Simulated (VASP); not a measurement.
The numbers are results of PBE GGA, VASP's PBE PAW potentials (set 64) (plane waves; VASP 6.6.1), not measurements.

The input files of a VASP run:

**INCAR**
```
ALGO = Normal
EDIFF = 1E-8
EDIFFG = -0.001
ENCUT = 400
GGA = PE
IBRION = 1
ISIF = 2
ISMEAR = 0
LASPH = .TRUE.
LCHARG = .FALSE.
LMAXMIX = 4
LREAL = .FALSE.
LWAVE = .FALSE.
NELM = 100
NSW = 30
PREC = Accurate
SIGMA = 0.05
SYSTEM = Sb
```

POSCAR:
```
Sb
1
    4.0212792287    -2.1929255118    -0.0018902848
    4.0212792287     2.1929255118    -0.0018902848
    2.8271045841     0.0000000000     3.6037605974
Sb
2
Direct
  0.2329647319   0.2329647319   0.2329647319
  0.7670352681   0.7670352681   0.7670352681
```

KPOINTS:
```
Automatic mesh
0
Gamma
7 7 7
0 0 0
```

POTCAR, in this order: Sb (PBE.64 set). Program: vasp_std.

The run wrote:

File OSZICAR:
```
       N       E                     dE             d eps       ncg     rms          rms(c)
DAV:   1     0.312975099358E+02    0.31298E+02   -0.31763E+03   792   0.703E+02
DAV:   2    -0.698815819458E+01   -0.38286E+02   -0.37113E+02  1145   0.110E+02
DAV:   3    -0.828337074614E+01   -0.12952E+01   -0.12761E+01   975   0.252E+01
DAV:   4    -0.829453018730E+01   -0.11159E-01   -0.11157E-01   937   0.273E+00
DAV:   5    -0.829463396660E+01   -0.10378E-03   -0.10378E-03   917   0.269E-01    0.280E+00
DAV:   6    -0.829485980481E+01   -0.22584E-03   -0.21140E-03   879   0.414E-01    0.169E+00
DAV:   7    -0.829489531607E+01   -0.35511E-04   -0.54774E-03   817   0.645E-01    0.874E-02
DAV:   8    -0.829501948647E+01   -0.12417E-03   -0.15378E-04   923   0.967E-02    0.206E-02
DAV:   9    -0.829504626495E+01   -0.26778E-04   -0.37188E-05   811   0.461E-02    0.453E-03
DAV:  10    -0.829504701072E+01   -0.74577E-06   -0.33146E-06  1002   0.121E-02    0.136E-03
DAV:  11    -0.829504711573E+01   -0.10501E-06   -0.34357E-07   825   0.460E-03    0.106E-03
DAV:  12    -0.829504736216E+01   -0.24643E-06   -0.62838E-08   831   0.171E-03    0.223E-04
DAV:  13    -0.829504733920E+01    0.22962E-07   -0.59948E-09   479   0.584E-04    0.881E-05
DAV:  14    -0.829504734123E+01   -0.20393E-08   -0.52634E-10   401   0.208E-04
   1 F= -.82950473E+01 E0= -.82950473E+01  d E =-.829505E+01
       N       E                     dE             d eps       ncg     rms          rms(c)
DAV:   1    -0.829504889049E+01   -0.15513E-05   -0.36252E-05   840   0.380E-02    0.160E-03
DAV:   2    -0.829504885915E+01    0.31342E-07   -0.98364E-07   896   0.816E-03    0.425E-04
DAV:   3    -0.829504879560E+01    0.63553E-07   -0.16372E-08   804   0.104E-03    0.218E-04
DAV:   4    -0.829504874735E+01    0.48252E-07   -0.30760E-09   403   0.376E-04    0.629E-05
DAV:   5    -0.829504874060E+01    0.67444E-08   -0.42510E-10   399   0.173E-04
   2 F= -.82950487E+01 E0= -.82950487E+01  d E =-.139937E-05
       N       E                     dE             d eps       ncg     rms          rms(c)
DAV:   1    -0.829504919053E+01   -0.44318E-06   -0.45224E-05   841   0.424E-02    0.179E-03
DAV:   2    -0.829504916299E+01    0.27544E-07   -0.12263E-06   894   0.911E-03    0.478E-04
DAV:   3    -0.829504909165E+01    0.71337E-07   -0.20763E-08   872   0.117E-03    0.249E-04
DAV:   4    -0.829504903768E+01    0.53967E-07   -0.36021E-09   417   0.398E-04    0.697E-05
DAV:   5    -0.829504903027E+01    0.74167E-08   -0.47295E-10   396   0.182E-04
   3 F= -.82950490E+01 E0= -.82950490E+01  d E =-.289663E-06
```

File OUTCAR:
```
------------------------ aborting loop because EDIFF is reached ----------------------------------------
  FORCE on cell =-STRESS in cart. coord.  units (eV):
  Direction    XX          YY          ZZ          XY          YZ          ZX
  --------------------------------------------------------------------------------------
  Total       -0.0151182     -0.0156281     -0.0155722      0.0000000      0.0000000      0.0001689
  in kB       -0.3809582     -0.3938070     -0.3923977      0.0000000      0.0000000      0.0042556
  external PRESSURE =      -0.3890543 kB  Pullay stress =       0.0000000 kB
  volume of cell :       63.58
      direct lattice vectors                 reciprocal lattice vectors
     4.021279229 -2.192925512 -0.001890285     0.124292708 -0.228005921 -0.097506057
     4.021279229  2.192925512 -0.001890285     0.124292708  0.228005921 -0.097506057
     2.827104584  0.000000000  3.603760597     0.000130391  0.000000000  0.277385621
 POSITION                                       TOTAL-FORCE (eV/Angst)
 -----------------------------------------------------------------------------------
      2.53272      0.00000      0.83882         0.000009     -0.000000      0.000003
      8.33694      0.00000      2.76116        -0.000009      0.000000     -0.000003
 -----------------------------------------------------------------------------------
    total drift:                                0.000000     -0.000000      0.000000
  FREE ENERGIE OF THE ION-ELECTRON SYSTEM (eV)
  ---------------------------------------------------
  free  energy   TOTEN  =        -8.2950490303 eV

  energy  without entropy=       -8.2950490126  energy(sigma->0) =       -8.29504902

 reached required accuracy - stopping structural energy minimisation
```
(Selected blocks of OUTCAR.)

CONTCAR:
```
Sb
   1.00000000000000
     4.0212792287000001   -2.1929255117999999   -0.0018902848000000
     4.0212792287000001    2.1929255117999999   -0.0018902848000000
     2.8271045841000002    0.0000000000000000    3.6037605974000000
  Sb
     2
Direct
     0.2330082107901878    0.2330082107901878    0.2330082107901878
     0.7669917892098123    0.7669917892098123    0.7669917892098123
```

**OUTCAR**
```
 val. band max:        6.4226897535   @ k =   0.4286   0.2857   0.2857

 cond. band min:       6.7533077655   @ k =   0.4286  -0.0000  -0.0000


 Fermi energy:         6.5880050140

 k-point     1 :       0.0000    0.0000    0.0000
  band No.  band energies     occupation
      1      -5.6845      2.00000
      2       1.6063      2.00000
      3       4.7512      2.00000
      4       4.9321      2.00000
      5       4.9321      2.00000
      6       8.6494      0.00000
      7       9.2567      0.00000
      8       9.2567      0.00000
      9      11.7855      0.00000

 k-point     2 :       0.1429   -0.0000   -0.0000
  band No.  band energies     occupation
      1      -5.4717      2.00000
      2       0.8234      2.00000
      3       4.7765      2.00000
      4       4.8849      2.00000
      5       5.2106      2.00000
      6       8.4736      0.00000
      7       8.7366      0.00000
      8       8.7962      0.00000
      9      11.2561      0.00000

 k-point     3 :       0.2857   -0.0000   -0.0000
  band No.  band energies     occupation
      1      -4.8432      2.00000
      2      -0.7331      2.00000
      3       4.7984      2.00000
      4       4.8130      2.00000
      5       5.6682      2.00000
      6       7.6129      0.00000
      7       7.7856      0.00000
      8       7.9151      0.00000
      9      11.8708      0.00000

 k-point     4 :       0.4286   -0.0000   -0.0000
  band No.  band energies     occupation
      1      -3.8595      2.00000
      2      -2.2941      2.00000
      3       4.7913      2.00000
      4       4.9035      2.00000
      5       6.1186      2.00000
      6       6.7533      0.00000
      7       7.0225      0.00000
      8       7.3195      0.00000
      9      13.4175      0.00000

 k-point     5 :       0.1429    0.1429    0.0000
  band No.  band energies     occupation
      1      -5.4159      2.00000
      2       0.7530      2.00000
      3       4.2723      2.00000
...
```

Unless said otherwise, spin-orbit coupling is left out, though it shifts the bands of the heavy elements here.

The compound is Sb in the a7 structure. This run relaxes the ions in a fixed cell. Symmetry was kept, so distortions that lower it aren't found. The start is the result of an earlier pass. The gap between the printed band edges is an artefact of the 7×7×7 mesh: antimony is a semimetal, and the mesh misses the small pockets where its valence and conduction bands overlap in energy.
